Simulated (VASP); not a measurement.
Given:

```
CELL_PARAMETERS angstrom
      3.97234     0.00000     0.00000
      0.00000     4.49807     0.00000
      0.00000     0.00000    11.40130
ATOMIC_POSITIONS crystal
  Sn 0.25000 0.37291 0.62185
  Sn 0.25000 0.12709 0.12185
  Sn 0.75000 0.62709 0.37815
  Sn 0.75000 0.87291 0.87815
  S  0.25000 0.00881 0.34756
  S  0.25000 0.49119 0.84756
  S  0.75000 0.99119 0.65244
  S  0.75000 0.50881 0.15244
```

All values below come from r2SCAN meta-GGA, VASP's PBE PAW potentials (set 64) (plane waves; VASP). Numerical set-up: 400 eV cut-off, 6×6×3 Γ-centred mesh, tetrahedra with Blöchl corrections, potentials Sn_d S.

Unless said otherwise, spin-orbit coupling is left out, though it shifts the bands of the heavy elements here.

Q: Give the energies of bands 34 to 47 at the high-symmetry points, in eV from the valence-band maximum.

A: 
```json
[
 {"band": "34", "Γ": "-3.15", "X": "-3.06", "S": "-2.45", "Y": "-2.62", "Z": "-2.31", "U": "-2.50", "R": "-3.83", "T": "-3.70"},
 {"band": "35", "Γ": "-2.34", "X": "-2.13", "S": "-2.45", "Y": "-2.19", "Z": "-1.88", "U": "-2.31", "R": "-3.83", "T": "-3.40"},
 {"band": "36", "Γ": "-2.15", "X": "-2.13", "S": "-2.45", "Y": "-2.19", "Z": "-1.88", "U": "-2.31", "R": "-3.83", "T": "-3.40"},
 {"band": "37", "Γ": "-1.95", "X": "-2.12", "S": "-1.17", "Y": "-1.12", "Z": "-1.01", "U": "-0.87", "R": "-1.55", "T": "-2.17"},
 {"band": "38", "Γ": "-1.05", "X": "-2.12", "S": "-1.17", "Y": "-1.12", "Z": "-1.01", "U": "-0.87", "R": "-1.55", "T": "-2.17"},
 {"band": "39", "Γ": "-0.84", "X": "-0.51", "S": "-1.17", "Y": "-1.01", "Z": "0.00", "U": "0.00", "R": "-1.55", "T": "-1.36"},
 {"band": "40", "Γ": "-0.29", "X": "-0.51", "S": "-1.17", "Y": "-1.01", "Z": "0.00", "U": "0.00", "R": "-1.55", "T": "-1.36"},
 {"band": "41", "Γ": "1.38", "X": "2.78", "S": "1.98", "Y": "1.72", "Z": "1.90", "U": "1.91", "R": "3.02", "T": "3.15"},
 {"band": "42", "Γ": "3.02", "X": "2.78", "S": "1.98", "Y": "1.72", "Z": "1.90", "U": "1.91", "R": "3.02", "T": "3.15"},
 {"band": "43", "Γ": "3.16", "X": "2.95", "S": "1.98", "Y": "1.89", "Z": "2.37", "U": "2.32", "R": "3.02", "T": "3.21"},
 {"band": "44", "Γ": "3.27", "X": "2.95", "S": "1.98", "Y": "1.89", "Z": "2.37", "U": "2.32", "R": "3.02", "T": "3.21"},
 {"band": "45", "Γ": "3.52", "X": "4.19", "S": "3.06", "Y": "2.70", "Z": "2.91", "U": "2.95", "R": "4.66", "T": "4.86"},
 {"band": "46", "Γ": "4.05", "X": "4.19", "S": "3.06", "Y": "2.70", "Z": "2.91", "U": "2.95", "R": "4.66", "T": "4.86"},
 {"band": "47", "Γ": "4.17", "X": "4.38", "S": "3.06", "Y": "3.36", "Z": "3.41", "U": "3.96", "R": "4.66", "T": "4.93"}
]
```

The gap is indirect, 1.21 eV, from the valence maximum at Z-U at 0.50 to the conduction minimum at (0.33, 0.00, 0.00).

The compound is SnS in the sg62 structure. It was relaxed first, which changed the volume by +6 %.
